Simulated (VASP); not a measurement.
Level of theory: PBE GGA, VASP's PBE PAW potentials (set 64) (plane waves; VASP).

A VASP calculation is set up with these files.

File POSCAR:
```
TiSe2
1
    3.5433350000     0.0000000000     0.0000000000
   -1.7716680000     3.0686190000     0.0000000000
    0.0000000000     0.0000000000    10.9400090000
Ti Se
1 2
Direct
  0.0000000000   0.0000000000   0.5000000000
  0.3333330000   0.6666670000   0.6343700000
  0.6666670000   0.3333330000   0.3656300000
```

KPOINTS:
```
Automatic
0
gamma
6 6 1
```

INCAR:
```
# general
SYSTEM   =  TiSe2
PREC     =  Accurate
ENCUT    =  300
LREAL    =  .False.
LASPH    =  .True.   # aspherical one-centre terms

# electronic loop
EDIFF    =  1E-6   # SCF stop (eV)
NELM     =  100   # most electronic steps
ALGO     =  Normal
LMAXMIX  =  4   # l cut-off of mixed one-centre charges

# smearing
ISMEAR   =  0   # Gaussian
SIGMA    =  0.136   # width (eV)

# functional
GGA      =  PE   # PBE

# ions
ISIF     =  2

# output
LWAVE    =  .False.
LCHARG   =  .False.
```

POTCAR, in this order: Ti_sv Se (PBE.64 set). Program: vasp_std.

What VASP printed:

**OUTCAR**
```
 ion  position               nearest neighbor table
   1  0.000  0.000  0.500-   2 2.52   3 2.52   3 2.52   2 2.52   3 2.52   2 2.52
   2  0.333  0.667  0.634-   1 2.52   1 2.52   1 2.52
   3  0.667  0.333  0.366-   1 2.52   1 2.52   1 2.52
  LATTYP: Found a hexagonal cell.
 ALAT       =     3.5433350000
 C/A-ratio  =     3.0874893286
 Subroutine PRICEL returns:
 Original cell was already a primitive cell.
 Subroutine GETGRP returns: Found 12 space group operations
The static configuration has the point symmetry D_3d.
The dynamic configuration has the point symmetry D_3d.
 Subroutine INISYM returns: Found 12 space group operations
 Subroutine IBZKPT returns following result:
 Found      7 irreducible k-points:

 Following reciprocal coordinates:
            Coordinates               Weight
  0.000000  0.000000  0.000000      1.000000
  0.166667  0.000000  0.000000      6.000000
  0.333333  0.000000  0.000000      6.000000
  0.500000  0.000000  0.000000      3.000000
  0.166667  0.166667  0.000000      6.000000
  0.333333  0.166667  0.000000     12.000000
  0.333333  0.333333  0.000000      2.000000
   k-points           NKPTS =      7   k-points in BZ     NKDIM =      7   number of bands    NBANDS=     16
   number of dos      NEDOS =    301   number of ions     NIONS =      3
   total plane-waves  NPLWV =  25600
   dimension x,y,z NGX =    20 NGY =   20 NGZ =   64
   dimension x,y,z NGXF=    40 NGYF=   40 NGZF=  128
   ions per type =               1   2
   PREC   = accura    normal or accurate (medium, high low for compatibility)
   ISTART =      0    job   : 0-new  1-cont  2-samecut
   ICHARG =      2    charge: 1-file 2-atom 10-const
   ISPIN  =      1    spin polarized calculation?
   LNONCOLLINEAR =      F non collinear calculations
   LSORBIT =      F    spin-orbit coupling
   INIWAV =      1    electr: 0-lowe 1-rand  2-diag
   ENCUT  =  300.0 eV  22.05 Ry    4.70 a.u.   5.00  5.00 15.45*2*pi/ulx,y,z
   NELM   =    100;   NELMIN=  2; NELMDL= -5     # of ELM steps
   EDIFF  = 0.1E-05   stopping-criterion for ELM
   LREAL  =      F    real-space projection
   NLSPLINE    = F    spline interpolate recip. space projectors
   LMAXMIX     =    4 max onsite mixed and CHGCAR
   VOSKOWN=      0    Vosko Wilk Nusair interpolation
   EDIFFG = 0.1E-04   stopping-criterion for IOM
   NSW    =      0    number of steps for IOM
   NBLOCK =      1;   KBLOCK =      1    inner block; outer block
   IBRION =     -1    ionic relax: 0-MD 1-quasi-New 2-CG
   NFREE  =      0    steps in history (QN), initial steepest desc. (CG)
   ISIF   =      2    stress and relaxation
   ISYM   =      2    0-nonsym 1-usesym 2-fastsym
   TEIN   =    0.0    initial temperature
   TEBEG  =    0.0;   TEEND  =   0.0 temperature during run
   SMASS  =  -3.00    Nose mass-parameter (am)
   PSTRESS=    0.0 pullay stress
   NELECT =      24.0000    total number of electrons
   EFERMI =   0.00;   METHOD = LEGACY
   ISMEAR =     0;   SIGMA  =   0.14  broadening in eV -4-tet -1-fermi 0-gaus
   IALGO  =     38    algorithm
   LDIAG  =      T    sub-space diagonalisation (order eigenvalues)
   IMIX   =      4    mixing-type and parameters
     AMIX     =   0.40;   BMIX     =  1.00
     AMIX_MAG =   1.60;   BMIX_MAG =  1.00
     AMIN     =   0.10
   GGA     = PE    functional components
   VOSKOWN =     0    Vosko Wilk Nusair interpolation
   LHFCALC =     F    Hartree Fock is set to
   LHFONE  =     F    Hartree Fock one center treatment
   AEXX    =    0.0000 exact exchange contribution
   IVDW    =     0    specifies the selected vdW correction
   LEPSILON=     F    determine dielectric tensor
   LRPA    =     F    only Hartree local field effects (RPA)
  energy-cutoff  :      300.00
  volume of cell :      118.95
...
```

File OSZICAR:
```
       N       E                     dE             d eps       ncg     rms          rms(c)
DAV:   1     0.130086614829E+03    0.13009E+03   -0.95599E+03   272   0.922E+02
DAV:   2    -0.636890407259E+01   -0.13646E+03   -0.13432E+03   296   0.262E+02
DAV:   3    -0.204236907274E+02   -0.14055E+02   -0.14028E+02   384   0.787E+01
DAV:   4    -0.211508708609E+02   -0.72718E+00   -0.72694E+00   336   0.146E+01
DAV:   5    -0.211800051736E+02   -0.29134E-01   -0.29134E-01   312   0.243E+00    0.128E+01
DAV:   6    -0.194512875268E+02    0.17287E+01   -0.40685E+01   320   0.480E+01    0.110E+01
DAV:   7    -0.185062078740E+02    0.94508E+00   -0.26369E+01   352   0.347E+01    0.536E+00
DAV:   8    -0.181804820716E+02    0.32573E+00   -0.50697E+00   280   0.165E+01    0.221E+00
DAV:   9    -0.181126561237E+02    0.67826E-01   -0.42653E-01   280   0.520E+00    0.595E-01
DAV:  10    -0.181099937489E+02    0.26624E-02   -0.32859E-02   304   0.122E+00    0.185E-01
DAV:  11    -0.181096696408E+02    0.32411E-03   -0.62951E-03   280   0.532E-01    0.169E-01
DAV:  12    -0.181090188546E+02    0.65079E-03   -0.30352E-03   288   0.341E-01    0.634E-02
DAV:  13    -0.181094493652E+02   -0.43051E-03   -0.12913E-03   304   0.176E-01    0.468E-02
DAV:  14    -0.181097085216E+02   -0.25916E-03   -0.44478E-04   256   0.124E-01    0.234E-02
DAV:  15    -0.181097811379E+02   -0.72616E-04   -0.78214E-05   272   0.764E-02    0.260E-02
DAV:  16    -0.181097794789E+02    0.16590E-05   -0.90635E-05   304   0.651E-02    0.552E-03
DAV:  17    -0.181097858067E+02   -0.63278E-05   -0.46580E-06   272   0.126E-02    0.429E-03
DAV:  18    -0.181097867625E+02   -0.95579E-06   -0.10144E-06   192   0.659E-03
   1 F= -.18109787E+02 E0= -.18103997E+02  d E =-.115794E-01
```

### OUTCAR
```
------------------------ aborting loop because EDIFF is reached ----------------------------------------
  FORCE on cell =-STRESS in cart. coord.  units (eV):
  Direction    XX          YY          ZZ          XY          YZ          ZX
  --------------------------------------------------------------------------------------
  Total        1.1753367      1.1753374      2.6737278     -0.0000002     -0.0000000      0.0000000
  in kB       15.8306965     15.8307055     36.0126366     -0.0000026     -0.0000000      0.0000000
  external PRESSURE =      22.5580129 kB  Pullay stress =       0.0000000 kB
  volume of cell :      118.95
      direct lattice vectors                 reciprocal lattice vectors
     3.543335000  0.000000000  0.000000000     0.282219999  0.162939792  0.000000000
    -1.771668000  3.068619000  0.000000000     0.000000000  0.325879492  0.000000000
     0.000000000  0.000000000 10.940009000     0.000000000  0.000000000  0.091407603
  FREE ENERGIE OF THE ION-ELECTRON SYSTEM (eV)
  ---------------------------------------------------
  free  energy   TOTEN  =       -18.1097867625 eV

  energy  without entropy=      -18.0982073309  energy(sigma->0) =      -18.10399705
```
(Selected blocks of OUTCAR.)

At this cut-off the stress carries a Pulay error, which pulls relaxed volumes low. The cell holds a wide vacuum, so values per volume refer to the whole cell.

The cell is a sheet with vacuum, built from a generated structure.
